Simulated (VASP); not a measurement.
Computed with PBE GGA, VASP's PBE PAW potentials (set 64) (plane waves; VASP).

A VASP calculation is set up with these files.

**POSCAR**
```
Sn
4.7039890
  0.0000000000   0.7071067287   0.7071067287
  0.7071067287   0.0000000000   0.7071067287
  0.7071067287   0.7071067287   0.0000000000
Sn
2
Cartesian
  0.0212585531   0.0000000000   0.0000000000
  0.3535533644   0.3535533644   0.3535533644
```

INCAR:
```
# general
SYSTEM  = Sn
PREC    = Accurate
ENCUT   = 480
LREAL   = .False.
LASPH   = .True.

# electronic loop
EDIFF   = 1E-7
NELM    = 100
ALGO    = Normal
LMAXMIX = 4

# smearing
ISMEAR  = 1
SIGMA   = 0.1

# functional
GGA     = PE

# ions
ISIF    = 2

# output
LWAVE   = .False.
LCHARG  = .False.
```

**KPOINTS**
```
Automatic mesh
0
Gamma
10 10 10
0 0 0
```

POTCAR, in this order: Sn_d (PBE.64 set). Program: vasp_std.

Output

### OUTCAR
```
 ion  position               nearest neighbor table
   1  0.985  0.015  0.015-   2 2.82   2 2.82   2 2.94   2 2.94
   2  0.250  0.250  0.250-   1 2.82   1 2.82   1 2.94   1 2.94
  LATTYP: Found a face centered cubic cell.
 ALAT       =     6.6524445476
 Subroutine PRICEL returns:
 Original cell was already a primitive cell.
 Subroutine GETGRP returns: Found  8 space group operations
The static configuration has the point symmetry C_2v.
 The point group associated with its full space group is D_2h.
The dynamic configuration has the point symmetry C_2v.
 Subroutine INISYM returns: Found  8 space group operations
 Subroutine IBZKPT returns following result:
 Found    171 irreducible k-points:

 Following reciprocal coordinates:
            Coordinates               Weight
  0.000000  0.000000  0.000000      1.000000
  0.100000  0.000000  0.000000      4.000000
  0.000000  0.100000  0.000000      4.000000
  0.200000  0.000000  0.000000      4.000000
  0.000000  0.200000  0.000000      4.000000
  0.300000  0.000000  0.000000      4.000000
  0.000000  0.300000  0.000000      4.000000
  0.400000  0.000000  0.000000      4.000000
  0.000000  0.400000  0.000000      4.000000
  0.500000  0.000000  0.000000      2.000000
  0.000000  0.500000  0.000000      2.000000
  0.100000  0.100000  0.000000      4.000000
  0.000000  0.100000  0.100000      2.000000
  0.200000  0.100000  0.000000      8.000000
  0.000000  0.200000  0.100000      4.000000
  0.100000  0.000000  0.200000      8.000000
  0.100000 -0.100000 -0.100000      4.000000
  0.300000  0.100000  0.000000      8.000000
  0.000000  0.300000  0.100000      4.000000
  0.100000  0.000000  0.300000      8.000000
  0.200000 -0.100000 -0.100000      4.000000
  0.400000  0.100000  0.000000      8.000000
  0.000000  0.400000  0.100000      4.000000
...
```

File OSZICAR:
```
       N       E                     dE             d eps       ncg     rms          rms(c)
DAV:   1     0.199669546104E+03    0.19967E+03   -0.14425E+04  6168   0.207E+03
DAV:   2     0.112043546069E+02   -0.18847E+03   -0.18630E+03  6178   0.421E+02
DAV:   3    -0.709927150939E+01   -0.18304E+02   -0.18197E+02  6894   0.142E+02
DAV:   4    -0.768096331029E+01   -0.58169E+00   -0.58110E+00  6892   0.277E+01
DAV:   5    -0.770404446861E+01   -0.23081E-01   -0.23080E-01  8280   0.514E+00    0.291E+00
DAV:   6    -0.767249690992E+01    0.31548E-01   -0.27786E-02  7424   0.237E+00    0.170E+00
DAV:   7    -0.765729788289E+01    0.15199E-01   -0.43962E-02  6454   0.246E+00    0.164E-01
DAV:   8    -0.765893643699E+01   -0.16386E-02   -0.52108E-03  6598   0.954E-01    0.592E-02
DAV:   9    -0.765937543631E+01   -0.43900E-03   -0.62997E-04  7746   0.158E-01    0.161E-02
DAV:  10    -0.765939143333E+01   -0.15997E-04   -0.43300E-05  7220   0.704E-02    0.573E-03
DAV:  11    -0.765939647809E+01   -0.50448E-05   -0.90714E-06  6330   0.211E-02    0.155E-03
DAV:  12    -0.765939658789E+01   -0.10980E-06   -0.19968E-07  5414   0.475E-03    0.543E-04
DAV:  13    -0.765939654980E+01    0.38091E-07   -0.72509E-08  4878   0.219E-03
   1 F= -.76593965E+01 E0= -.76593274E+01  d E =-.207547E-03
```

**OUTCAR**
```
------------------------ aborting loop because EDIFF is reached ----------------------------------------
  FORCE on cell =-STRESS in cart. coord.  units (eV):
  Direction    XX          YY          ZZ          XY          YZ          ZX
  --------------------------------------------------------------------------------------
  Total        0.0274310      0.1072999      0.1072999      0.0000000      0.7455779      0.0000000
  in kB        0.5971283      2.3357477      2.3357477      0.0000000     16.2300486      0.0000000
  external PRESSURE =       1.7562079 kB  Pullay stress =       0.0000000 kB
  volume of cell :       73.60
      direct lattice vectors                 reciprocal lattice vectors
     0.000000000  3.326222274  3.326222274    -0.150320682  0.150320682  0.150320682
     3.326222274  0.000000000  3.326222274     0.150320682 -0.150320682  0.150320682
     3.326222274  3.326222274  0.000000000     0.150320682  0.150320682 -0.150320682
 POSITION                                       TOTAL-FORCE (eV/Angst)
 -----------------------------------------------------------------------------------
      0.10000      3.32622      3.32622        -0.647307      0.000000      0.000000
      1.66311      1.66311      1.66311         0.647307      0.000000      0.000000
 -----------------------------------------------------------------------------------
    total drift:                               -0.000039     -0.000000      0.000000
  FREE ENERGIE OF THE ION-ELECTRON SYSTEM (eV)
  ---------------------------------------------------
  free  energy   TOTEN  =        -7.6593965498 eV

  energy  without entropy=       -7.6591890026  energy(sigma->0) =       -7.65932737
```
(Selected blocks of OUTCAR.)

### OUTCAR
```
 val. band max:        4.8647383591   @ k =   0.5000   0.0000   0.0000

 cond. band min:       4.8994538238   @ k =   0.0000   0.1000   0.0000


 Fermi energy:         4.8771824661

 k-point     1 :       0.0000    0.0000    0.0000
  band No.  band energies     occupation
      1     -16.7008      2.00000
      2     -16.6825      2.00000
      3     -16.6507      2.00000
      4     -16.6290      2.00000
      5     -16.6258      2.00000
      6     -16.3889      2.00000
      7     -16.3724      2.00000
      8     -16.3693      2.00000
      9     -16.3684      2.00000
     10     -16.3597      2.00000
     11      -5.2515      2.00000
     12       3.7428      2.00000
     13       4.6644      2.01034
     14       4.9878     -0.06587
     15       5.2770     -0.00000
     16       6.7735     -0.00000
     17       7.0154      0.00000
     18       7.2949      0.00000

 k-point     2 :       0.1000    0.0000    0.0000
  band No.  band energies     occupation
      1     -16.7050      2.00000
      2     -16.6860      2.00000
      3     -16.6616      2.00000
      4     -16.6160      2.00000
      5     -16.6153      2.00000
      6     -16.3998      2.00000
      7     -16.3907      2.00000
      8     -16.3659      2.00000
      9     -16.3595      2.00000
     10     -16.3461      2.00000
     11      -5.1597      2.00000
     12       2.7900      2.00000
     13       4.6892      2.02309
     14       5.0567     -0.02920
     15       5.2666     -0.00000
     16       7.0402      0.00000
     17       7.2726      0.00000
     18       7.5480      0.00000

 k-point     3 :       0.0000    0.1000    0.0000
  band No.  band energies     occupation
      1     -16.7048      2.00000
      2     -16.6847      2.00000
      3     -16.6493      2.00000
      4     -16.6232      2.00000
      5     -16.6192      2.00000
      6     -16.3922      2.00000
      7     -16.3857      2.00000
      8     -16.3804      2.00000
      9     -16.3583      2.00000
...
```

Unless said otherwise, spin-orbit coupling is left out, though it shifts the bands of the heavy elements here.

The compound is Sn in the diamond structure, grey tin, stable below 13 °C. This cell was strained or had an atom moved on purpose.
